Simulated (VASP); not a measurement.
O vacancy in a 40-atom supercell of SrTiO3 (space group Pm-3m). Computed with HSE06 screened hybrid, VASP's PBE PAW potentials (set 64) (plane waves; VASP 6.6.1). Settings: PREC = Normal, LREAL = Auto, EDIFF = 1E-5, 400 eV cut-off, 1×1×1 Γ-centred mesh, Gaussian smearing of 0.050 eV, potentials Sr_sv Ti O.

The supercell is sampled at Γ alone, which is coarse: total energies, pressure and levels can be off, energies of defects by several tenths of an eV.

The cell is small, and no image-charge or alignment corrections are applied, so charged states are rough. Cells without a magnetic element ran without spin where the electron count is even or the host is a metal, so triplet states are missed. The geometries are those relaxed with PBE. The host is held in the ideal cubic structure, while the vacancy cells relaxed without symmetry and distort throughout, so E(defect, q) − E(host) also holds energy from the lattice's own distortion and is too low for the vacancy alone, and the levels can shift too.

```tsv
charge q	E(defect, q) − E(host) (eV)
+2	-0.450
+1	4.183
```

In the host supercell the valence-band maximum lies at 1.450 eV and the gap is 2.68 eV.

Question: Which of these charge states are stable as the Fermi level moves from the valence to the conduction band, and where are the transition levels above the valence-band maximum?

Answer: With E_f(q) = E(q) − E(host) + q(E_VBM + E_F) + const, the lowest state runs +2 over the whole gap, so no level between the computed states lies in it.

Runs of the series that failed, ran out of time, didn't relax or are held back are left out.

The cell's shape comes from a PBE relaxation. The +1 cell ran spin-polarised with one unpaired electron, the +2 cell and the host without spin.
